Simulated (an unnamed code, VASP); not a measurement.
# Cross-check of Sb (linear Sb chain) between VASP and the unnamed code

One calculation is typed for both programs; each brings its own data sets. How far apart do they land? The structure shown is the end of the unnamed-code relaxation below.

Program: the unnamed code. Level of theory: plane waves, with VASP 6.6.1 beside it; PBE and r2SCAN. Results are calculated unless marked as measured.

### 1. Starting point

The cell holds 1 atom: 1 Sb. Its edges and angles: a = 7.500 Å, b = 7.500 Å, c = 2.736 Å, α = 90.0°, β = 90.0°, γ = 90.0°. Vacuum lies along a and b. The structure's axis is c.

### 2. The unnamed code: relaxation, PBE

The unnamed code runs on its default PAW (the set named soft_2) files.

This run makes the geometry at which the two programs are then compared.

The input, input.yaml:

```yaml
crystal:
  lattice:
    - [7.5, 0.0, 0.0]
    - [0.0, 7.5, 0.0]
    - [0.0, 0.0, 2.5854]
  atoms:
    - { symbol: Sb, position: [0.5, 0.5, 0.0] }
kpoints:
  mp_grid: { grid: [1, 1, 31] }
scf:
  occupations: { method: fermi_dirac, width: 0.05 }
hamiltonian:
  xc: pbe
relax:
  cell: { fix: [a, b, alpha, beta, gamma] }
  max_steps: 60
```

Started as:

```bash
$ dft run input.yaml --threads 4 --pin off --max-ram 8192MiB --backend cpu --events-out ev --progress --plain --runs-dir out
```

Numbers of over 12 decimals in the logs are rounded to 6 here.

What it wrote:

```text
Engine: dft, aarch64-unknown-linux-gnu
Pseudopotentials: kind: paw
Pseudopotential: Sb, paw, valence charge 15, recommended cutoff 420 eV (normal), Sb.paw
Functional definition: PBE
  parameter kappa = 0.804
  parameter beta = 0.066725
  exchange = pbe_x(kappa = kappa, mu = beta*pi^2/3)
  correlation = pbe_c(beta = beta)
Crystal: 1 atoms, lattice volume = 145.429 Å³
Basis set: ecut = 420 eV, 2857 PW (Γ), exchange–correlation on 108×108×36 points (8 copies of the dense FFT grid, shifted against one another)
Bands: 12, of which v1, the nominal top of the filled ones, is band 8 counted from 1 (7 counted from 0)
Symmetry: 16 space group operations
Space group: P4/mmm (ITA 123), of the structure as read, at distance tolerance 5.3e-5 Å
k-points: 16 of 31
Non-local potential: Sb, projectors of the file, l = 0: 2, l = 1: 2, l = 2: 2, l = 3: 2
PAW form: soft (Blöchl's): semilocal exchange-correlation on the pseudo side does not see the compensation charge
PAW one-centre angular grid: Sb, 590 points (default); XC on 64 Gauss nodes
Initial density: superposition of atomic densities (neutral atoms: chi_scale 0, normalization atom), corrected by the library's trained network
Initial wavefunctions: pseudopotential atomic-orbital guess
Functional: x = pbe(κ = 0.804, μ = 0.219515), c = pbe(β = 0.066725)
SCF iter   1: F=—  HF=-6483.239412 eV  |F-HF|=—  |Δ(HF+E_count)|=         —  Δρ=2.34e-3  dr2=1.23e-2  ethr=1.77e-3  ⟨swp⟩=6.2  Hψ=1382  notcnv=0
preconditioner: auto → LDOS  [insulator: Δε(μ)=0.435 eV  Ē_g=9.352 eV  σ=0.050 eV  W_gap=0.62  n_scr=12 (ndim 8)  ℏωp=6.9 eV  f_vac=0.652  D(μ)=1.21/eV (n_scr^D=8)  ε∞_Penn≈1.5  β→1.0]
SCF iter   2: F=—  HF=-6483.235657 eV  |F-HF|=—  |Δ(HF+E_count)|=   3.76e-3  Δρ=8.73e-4  dr2=8.88e-4  ethr=8.23e-5  ⟨swp⟩=3.0  Hψ=485  notcnv=0  defer=3
SCF iter   3: F=—  HF=-6483.235871 eV  |F-HF|=—  |Δ(HF+E_count)|=   2.14e-4  Δρ=1.60e-4  dr2=4.18e-5  ethr=5.92e-6  ⟨swp⟩=2.0  Hψ=283  notcnv=0  defer=3
SCF iter   4: F=—  HF=-6483.235914 eV  |F-HF|=—  |Δ(HF+E_count)|=   4.31e-5  Δρ=2.40e-5  dr2=1.66e-6  ethr=2.79e-7  ⟨swp⟩=2.0  Hψ=230  notcnv=0  defer=3
SCF iter   5: F=—  HF=-6483.235914 eV  |F-HF|=—  |Δ(HF+E_count)|=   3.53e-7  Δρ=1.25e-5  dr2=1.78e-7  ethr=1.10e-8  ⟨swp⟩=2.0  Hψ=310  notcnv=0  defer=3
SCF iter   6: F=-6483.235914 eV  HF=-6483.235914 eV  |F-HF|=6.96e-9  |Δ(HF+E_count)|=   1.09e-7  Δρ=2.54e-6  dr2=8.78e-9  ethr=6.67e-10  ⟨swp⟩=5.0  Hψ=653  notcnv=0
SCF 1 converged in 6 iterations: F = -6483.235914 eV  dr2 = 8.78e-9
  greatest PAW one-centre occupation: 0.996 electrons in one spin orbital (limit 2), on the Sb atom at site 0 (counted from 0), in its partial waves of l = 2
relax step   1: F+E_penalty+E_count = -6483.23591409 eV  Δ(F+E_penalty+E_count) = +0.000e0 eV  max|allowed force component| = 0.000e0 eV/Å  Δτ_max = 0.0000 Å  P = +1.398 GPa  Ω = 145.429 Å³  fix = [a, b, alpha, beta, gamma]  reactions: a +0.216, b +0.216 GPa  (6 SCF iters, dr2 threshold 1.00e-7 eV, accepted)
[...]
relax step   2: F+E_penalty+E_count = -6483.30964576 eV  Δ(F+E_penalty+E_count) = -7.373e-2 eV  max|allowed force component| = 0.000e0 eV/Å  Δτ_max = 0.0000 Å  P = +0.266 GPa  Ω = 152.518 Å³  energy of the carried Pulay correction = -3.307e-4 eV  fix = [a, b, alpha, beta, gamma]  reactions: a +0.217, b +0.217 GPa  (5 SCF iters, dr2 threshold 1.00e-7 eV, accepted)
[...]
relax step   3: F+E_penalty+E_count = -6483.31085032 eV  Δ(F+E_penalty+E_count) = -1.205e-3 eV  max|allowed force component| = 0.000e0 eV/Å  Δτ_max = 0.0000 Å  P = +0.198 GPa  Ω = 153.274 Å³  energy of the carried Pulay correction = -3.651e-4 eV  fix = [a, b, alpha, beta, gamma]  reactions: a +0.217, b +0.217 GPa  (3 SCF iters, dr2 threshold 1.00e-7 eV, accepted)
[...]
relax step   4: F+E_penalty+E_count = -6483.31108786 eV  Δ(F+E_penalty+E_count) = -2.375e-4 eV  max|allowed force component| = 0.000e0 eV/Å  Δτ_max = 0.0000 Å  P = +0.136 GPa  Ω = 153.895 Å³  energy of the carried Pulay correction = -3.932e-4 eV  fix = [a, b, alpha, beta, gamma]  reactions: a +0.216, b +0.216 GPa  (3 SCF iters, dr2 threshold 6.36e-8 eV, accepted)
[...]
relax step   5: F+E_penalty+E_count = -6483.31134189 eV  Δ(F+E_penalty+E_count) = -2.540e-4 eV  max|allowed force component| = 0.000e0 eV/Å  Δτ_max = 0.0000 Å  P = +0.133 GPa  Ω = 153.895 Å³  fix = [a, b, alpha, beta, gamma]  reactions: a +0.215, b +0.215 GPa  stress off target by 2.99e-2 GPa on what of the cell is left free  SCF on the basis re-selected at this cell (its energy is not comparable with the rows above)  (5 SCF iters)
basis re-selected at this cell: Δ(F+E_penalty+E_count) = -2.540e-4 eV, ΔP = -0.003 GPa vs the last step (what re-selecting the basis moved, of the pressure what is left beyond the Pulay correction that the steps carried, after the strain that the cell walked since its last selection, with what the two solves' SCF thresholds leave and, on support functions, any second-order correction that the steps lacked; it is no measure of the basis error at this ecutwfc). The dense FFT grid was sized anew with the basis: this SCF ran on 54×54×20 points, the steps before it on 54×54×18, so part of this shift can come from that change (see relax.cell in the input reference). [rest of the remark cut]
SCF converged after 5 iterations
Free energy (F): -6483.311342 eV
Harris-Foulkes:  -6483.311342 eV  (|F-HF|=1.27e-11)
Internal energy: -6483.301070 eV  (E = F + TS)
E sigma→0 (E₀):  -6483.306206 eV
Entropy (-TS):   -0.010272 eV (-10.272 meV/atom)
Fermi energy:    -1.981654 eV
--- Per-component energies (eV) ---
  E_band       = -337.849663
  E_kinetic    = 205.616582
  E_local      = -3370.192656  (includes V_loc(G=0)·N_el)
  E_nonlocal   = 361.810873
  E_hartree    = 1526.315363
  E_xc         = -136.962650
  E_vxc        = -94.122503  (∫ρ·V_xc dr)
  E_paw        = -4574.854711  (= ΣΔE_a)
  E_vpaw       = -493.592708  (= ΣTr[D̂ρ^β])
  E_aug_tail   = -0.000002  (compensation charges beyond the density's cutoff)
  E_ewald      = -495.033870
  E_smearing   = -0.010272  (= −TS)
  E_closure    = -0.000000  (closes the sum)
  Σ components = -6483.311342   (vs F -6483.311342, Δ=0.00e0)
--- Forces (eV/Å), atoms counted from 1 ---
  atom   1  Sb     0.00000000    -0.00000000     0.00000000
  max |Σ_I F_I| component: 2.52e-29 eV/Å
--- Stress (GPa, compression-positive) ---
        0.214795       0.000000       0.000000
        0.000000       0.214795       0.000000
        0.000000       0.000000      -0.029895
  P = ⅓ Tr σ = 0.1332 GPa (1.332 kbar)
--- Relaxed structure (4 steps of the walk, 4 accepted, 1 SCFs on fresh bases) ---
  F+E_penalty+E_count = -6483.31134189 eV   max|allowed force component| = 0.000e0 eV/Å   (the final SCF, on the basis selected at the relaxed cell)
  cell:  # Å, volume = 153.8949 Å³
    - [7.5, 0.0, 0.0]
    - [0.0, 7.5, 0.0]
    - [0.0, 0.0, 2.735909]
  atoms:
    - { symbol: Sb, position: [0.5, 0.5, 0.0] }
```

Wall time 2.7 s (4 threads of Arm Neoverse V1, shared host).

### 3. VASP: single point, PBE

The same cell, functional, mesh and smearing now go to VASP, with its own data sets.

Lines of VASP's logs that name or quote its potential files are left out.

The input, INCAR:

```
SYSTEM = Sb
PREC = Accurate
ENCUT = 500
EDIFF = 1E-06
NELM = 120
ISMEAR = -1
SIGMA = 0.05
LREAL = .FALSE.
ALGO = Normal
GGA = PE
NBANDS = 8
LORBIT = 11
LWAVE = .FALSE.
LCHARG = .FALSE.
ISIF = 2
LASPH = .TRUE.
GGA_COMPAT = .FALSE.
KPAR = 2
```

The input, POSCAR:

```
Sb
1.0
    7.5000000000      0.0000000000      0.0000000000
    0.0000000000      7.5000000000      0.0000000000
    0.0000000000      0.0000000000      2.7359085697
Sb
1
Direct
    0.5000000000      0.5000000000      0.0000000000
```

The input, KPOINTS:

```
Automatic mesh
0
Gamma
1 1 31
0 0 0
```

PAW data sets: Sb (PBE family, release 64).

Started as:

```bash
$ mpirun -np 2 vasp_std
```

What it wrote:

```text
[banner, memory and clock lines left out]
running    2 mpi-ranks, on    1 nodes
 distrk:  each k-point on    1 cores,    2 groups
 distr:  one band on    1 cores,    1 groups

 POSCAR found type information on POSCAR Sb
 POSCAR found :  1 types and       1 ions
 LDA part: xc-table for (Slater+PW92), standard interpolation
 POSCAR, INCAR and KPOINTS ok, starting setup
 FFT: planning ... GRIDC
 FFT: planning ... GRID_SOFT
 FFT: planning ... GRID
 WAVECAR not read
 entering main loop
       N       E                     dE             d eps       ncg     rms          rms(c)
DAV:   1     0.182697264034E+02    0.18270E+02   -0.13178E+03   256   0.337E+02
DAV:   2    -0.211192378280E+01   -0.20382E+02   -0.16238E+02   328   0.468E+01
DAV:   3    -0.298391555994E+01   -0.87199E+00   -0.84349E+00   352   0.151E+01
DAV:   4    -0.299246867603E+01   -0.85531E-02   -0.85528E-02   368   0.184E+00
DAV:   5    -0.299256428751E+01   -0.95611E-04   -0.95611E-04   400   0.171E-01    0.172E+00
DAV:   6    -0.297012363504E+01    0.22441E-01   -0.16104E-02   296   0.540E-01    0.999E-01
DAV:   7    -0.295947805965E+01    0.10646E-01   -0.31224E-02   280   0.748E-01    0.103E-01
DAV:   8    -0.295928517953E+01    0.19288E-03   -0.12690E-03   280   0.228E-01    0.758E-02
DAV:   9    -0.295926294431E+01    0.22235E-04   -0.15006E-04   256   0.757E-02    0.395E-02
DAV:  10    -0.295944554774E+01   -0.18260E-03   -0.54904E-05   256   0.457E-02    0.534E-02
DAV:  11    -0.295949167548E+01   -0.46128E-04   -0.46011E-04   256   0.901E-02    0.155E-02
DAV:  12    -0.295950622538E+01   -0.14550E-04   -0.31841E-05   264   0.317E-02    0.803E-03
DAV:  13    -0.295951571057E+01   -0.94852E-05   -0.82337E-06   264   0.132E-02    0.817E-03
DAV:  14    -0.295951692460E+01   -0.12140E-05   -0.77245E-07   280   0.394E-03    0.529E-04
DAV:  15    -0.295951817390E+01   -0.12493E-05   -0.13720E-07   256   0.202E-03    0.872E-04
DAV:  16    -0.295951816877E+01    0.51305E-08   -0.21658E-09   296   0.328E-04
   1 F= -.29595182E+01 E0= -.29542474E+01  d E =-.105416E-01
```

Hardware: 2 MPI ranks of AMD EPYC 7571, shared host.

Parts of OUTCAR (step 3):

```text
ion  position               nearest neighbor table
   1  0.500  0.500  0.000-

  LATTYP: Found a simple tetragonal cell.
 ALAT       =     7.5000000000
 C/A-ratio  =     0.3647878093

 Subroutine GETGRP returns: Found 16 space group operations
 (whereof 16 operations were pure point group operations)

The static configuration has the point symmetry D_4h.

 Found     16 irreducible k-points:

   k-points           NKPTS =     16   k-points in BZ     NKDIM =     16   number of bands    NBANDS=      8

   dimension x,y,z NGX =    56 NGY =   56 NGZ =   20
   dimension x,y,z NGXF=   112 NGYF=  112 NGZF=   40

   ENCUT  =  500.0 eV  36.75 Ry    6.06 a.u.  13.67 13.67  4.99*2*pi/ulx,y,z

   NELECT =       5.0000    total number of electrons

 k-points in reciprocal lattice and weights: Automatic mesh
   0.00000000  0.00000000  0.00000000       0.032
   0.00000000  0.00000000  0.03225806       0.065
   0.00000000  0.00000000  0.06451613       0.065
   0.00000000  0.00000000  0.09677419       0.065
   0.00000000  0.00000000  0.12903226       0.065
   0.00000000  0.00000000  0.16129032       0.065
   0.00000000  0.00000000  0.19354839       0.065
   0.00000000  0.00000000  0.22580645       0.065
   0.00000000  0.00000000  0.25806452       0.065
[...]
0.00000000  0.00000000  0.45161290       0.065
   0.00000000  0.00000000  0.48387097       0.065

 average (electrostatic) potential at core
       1 -95.0612

 E-fermi :  -2.5305

 k-point     1 :       0.0000    0.0000    0.0000
  band No.  band energies     occupation
      1     -12.8533      2.00000
      2      -4.1856      2.00000
      3      -4.1856      2.00000
      4       0.7319      0.00000
      5       2.1287      0.00000
      6       3.3314      0.00000
      7       4.0458      0.00000
      8       4.0458      0.00000

 k-point     2 :       0.0000    0.0000    0.0323
  band No.  band energies     occupation
      1     -12.8318      2.00000
      2      -4.1632      2.00000
      3      -4.1632      2.00000
      4       0.7520      0.00000
      5       2.1491      0.00000
      6       3.3512      0.00000
      7       4.0668      0.00000
      8       4.0668      0.00000

 k-point     3 :       0.0000    0.0000    0.0645
  band No.  band energies     occupation
      1     -12.7673      2.00000
      2      -4.0961      2.00000
      3      -4.0961      2.00000
      4       0.8125      0.00000
      5       2.2103      0.00000
      6       3.4107      0.00000
      7       4.1298      0.00000
      8       4.1298      0.00000

  Total        0.2064900      0.2064900     -0.0150912      0.0000000     -0.0000000      0.0000000
  in kB        2.1497378      2.1497378     -0.1571122      0.0000000     -0.0000000      0.0000000
  external PRESSURE =       1.3807878 kB  Pullay stress =       0.0000000 kB

  energy-cutoff  :      500.00
  volume of cell :      153.89
      direct lattice vectors                 reciprocal lattice vectors
     7.500000000  0.000000000  0.000000000     0.133333333  0.000000000  0.000000000
     0.000000000  7.500000000  0.000000000     0.000000000  0.133333333  0.000000000
     0.000000000  0.000000000  2.735908570     0.000000000  0.000000000  0.365509290

 POSITION                                       TOTAL-FORCE (eV/Angst)
 -----------------------------------------------------------------------------------
      3.75000      3.75000      0.00000         0.000000      0.000000      0.000000
 -----------------------------------------------------------------------------------
    total drift:                               -0.000000     -0.000000      0.000000

  FREE ENERGIE OF THE ION-ELECTRON SYSTEM (eV)
  ---------------------------------------------------
  free  energy   TOTEN  =        -2.9595181688 eV

  energy  without entropy=       -2.9489765735  energy(sigma->0) =       -2.95424737

 total charge
# of ion       s       p       d       tot
------------------------------------------
    1        1.223   1.136   0.023   2.382

[... 3 further parts left out ...]
```

This run has no spin polarisation. Its electron count is odd, so without a moment it is a metal by construction.

### 4. Side by side

Known differences besides the potentials themselves: the data sets hold 15 valence electrons in the unnamed code (on its default PAW (the set named soft_2) files) and 5 in VASP; the cutoff is 420 eV in the unnamed code and 500 eV in VASP; the unnamed code's pressure holds a Pulay correction, VASP's none. Total energies have different zeros and are not compared.

The two programs side by side:

```tsv
quantity	unnamed code	VASP	difference
pressure (GPa)	0.13	0.14	0.00
```

### 5. The unnamed code: relaxation, r2SCAN

This run makes the geometry at which the two programs are then compared. The cell compared in this pair holds 150.54 Å³, against 153.89 Å³ for the pair before.

The structure compared here is the end of the unnamed-code relaxation.

input.yaml, the sections that differ from step 2:

```yaml
crystal:
  lattice:
    - [7.5, 0.0, 0.0]
    - [0.0, 7.5, 0.0]
    - [0.0, 0.0, 2.5854]
  atoms:
    - { symbol: Sb, position: [0.5, 0.5, 0.0], spin: 0.3 }
magnetization:
  spin_polarized: true
hamiltonian:
  xc: r2scan
# kpoints, scf, relax: as in step 2
```

Started as:

```bash
$ dft run input.yaml --threads 4 --pin off --max-ram 8192MiB --backend cpu --events-out ev --progress --plain --runs-dir out
```

What it wrote:

```text
[...]
Crystal: 1 atoms, lattice volume = 145.429 Å³
Basis set: ecut = 500 eV, 3729 PW (Γ), exchange–correlation on 240×240×80 points (64 copies of the dense FFT grid, shifted against one another)
Bands: 12, of which v1, the nominal top of the filled ones, is band 8 counted from 1 (7 counted from 0)
Symmetry: 16 space group operations
[...]
0.191932       0.000000       0.000000
        0.000000       0.191932       0.000000
        0.000000       0.000000       0.002102
  P = ⅓ Tr σ = 0.1287 GPa (1.287 kbar)
--- Relaxed structure (5 steps of the walk, 5 accepted, 1 SCFs on fresh bases) ---
[...]
cell:  # Å, volume = 150.5427 Å³
    - [7.5, 0.0, 0.0]
    - [0.0, 7.5, 0.0]
    - [0.0, 0.0, 2.676314]
  atoms:
    - { symbol: Sb, position: [0.5, 0.5, 0.0] }
[key lines of the parts left out:]
SCF converged after 6 iterations
Magnetization: -0.0000 μB (7.5000 up, 7.5000 down)
Free energy (F): -6497.821835 eV
Fermi energy:    -2.068627 eV
```

It took 26 s on 4 threads of Arm Neoverse V1, shared host.

### 6. VASP: single point, r2SCAN

The same cell, functional, mesh and smearing now go to VASP, with its own data sets.

The input, INCAR:

```
SYSTEM = Sb
PREC = Accurate
ENCUT = 550
EDIFF = 1E-06
NELM = 200
ISMEAR = -1
SIGMA = 0.05
LREAL = .FALSE.
ALGO = Normal
METAGGA = R2SCAN
LASPH = .TRUE.
NBANDS = 9
ISPIN = 2
MAGMOM = -0
LORBIT = 11
LWAVE = .FALSE.
LCHARG = .FALSE.
ISIF = 2
GGA_COMPAT = .FALSE.
LMIXTAU = .TRUE.
KPAR = 2
```

POSCAR: that of step 3 with these lines changed.

```diff
@@ -4,3 +4,3 @@
     0.0000000000      7.5000000000      0.0000000000
-    0.0000000000      0.0000000000      2.7359085697
+    0.0000000000      0.0000000000      2.6763141999
 Sb
```

KPOINTS is that of step 3.

Started as:

```bash
$ mpirun -np 2 vasp_std
```

What it wrote:

```text
[banner, memory and clock lines left out]
running    2 mpi-ranks, on    1 nodes
[...]
|                                                                             |
|               ----> ADVICE to this user running VASP <----                  |
|                                                                             |
|     You enforced a specific xc type in the INCAR file but a different       |
|     [... a line on the potential file left out ...]
|     I HOPE YOU KNOW WHAT YOU ARE DOING!                                     |
|                                                                             |

 LDA part: xc-table for (None), standard interpolation
 POSCAR, INCAR and KPOINTS ok, starting setup
[...]
entering main loop
       N       E                     dE             d eps       ncg     rms          rms(c)
DAV:   1    -0.376622701637E+01   -0.37662E+01   -0.13362E+03   576   0.317E+02
DAV:   2    -0.239435528260E+02   -0.20177E+02   -0.16352E+02   690   0.511E+01
DAV:   3    -0.250900398337E+02   -0.11465E+01   -0.11353E+01   722   0.155E+01
DAV:   4    -0.251046539703E+02   -0.14614E-01   -0.14613E-01   696   0.224E+00
[...]
DAV:  23    -0.243928123667E+02   -0.27964E-04   -0.50060E-06   612   0.145E-02    0.489E-04
DAV:  24    -0.243928158331E+02   -0.34664E-05   -0.31830E-07   581   0.375E-03    0.432E-04
DAV:  25    -0.243928167098E+02   -0.87677E-06   -0.12311E-07   608   0.294E-03
   1 F= -.24392817E+02 E0= -.24387839E+02  d E =-.995484E-02  mag=    -0.0000
```

Parts of OUTCAR (step 6):

```text
  Total        0.1792572      0.1792572      0.0773588      0.0000000      0.0000000     -0.0000000
  in kB        1.9077773      1.9077773      0.8233053      0.0000000      0.0000000     -0.0000000
  external PRESSURE =       1.5462866 kB  Pullay stress =       0.0000000 kB

 POSITION                                       TOTAL-FORCE (eV/Angst)
 -----------------------------------------------------------------------------------
      3.75000      3.75000      0.00000         0.000000      0.000000      0.000000
 -----------------------------------------------------------------------------------
    total drift:                                0.000000      0.000000      0.000000

  FREE ENERGIE OF THE ION-ELECTRON SYSTEM (eV)
  ---------------------------------------------------
  free  energy   TOTEN  =       -24.3928167098 eV

  energy  without entropy=      -24.3828618703  energy(sigma->0) =      -24.38783929

 magnetization (x)
# of ion       s       p       d       tot
------------------------------------------
    1        0.000   0.000   0.000   0.000

[... 3 further parts left out ...]
[key lines of the parts left out:]
E-fermi :  -2.6274
```

This run allows spin, but its moments start at zero, where symmetry between the spins tends to hold them. Its electron count is odd, so without a moment it is a metal by construction.

### 7. Differences

What differs besides the data sets and the points named for the pairs above, as far as they apply: VASP keeps PBE cores, the unnamed code makes them for the functional; the data sets hold 15 valence electrons in the unnamed code (on its default PAW (the set named soft_2) files) and 5 in VASP; the cutoff is 500 eV in the unnamed code and 550 eV in VASP. Total energies have different zeros and are not compared.

Both answers:

```tsv
quantity	unnamed code	VASP	difference
pressure (GPa)	0.13	0.15	-0.03
```

### 8. Results

* difference in pressure (single point, PBE): -0.0049 GPa
* difference in pressure (single point, r2SCAN): -0.026 GPa

What this shows: The difference in pressure is -0.026 GPa (single point, r2SCAN), within the 1 GPa picked in this series as the mark of a large difference. The data sets hold unlike numbers of valence electrons (15 in the unnamed code and 5 in VASP), so part of the differences may come from the potentials. How closely two codes agree says nothing of how well the functional describes the real material.

[Lines on the potential files, build, host, timing and source positions are cut from VASP's logs without a mark.]

[Logs are printed without paths, hosts, clocks, repeated set-up lines and the standing remarks that a program may print on its own settings, such as how far it seeks lower states.]

[Hosts, paths, dates, database ids (printed as entryN), source tags and the programs' standing remarks are cut or masked in the printed files.]

[VASP runs that did not converge can be left out without a line of their own.]
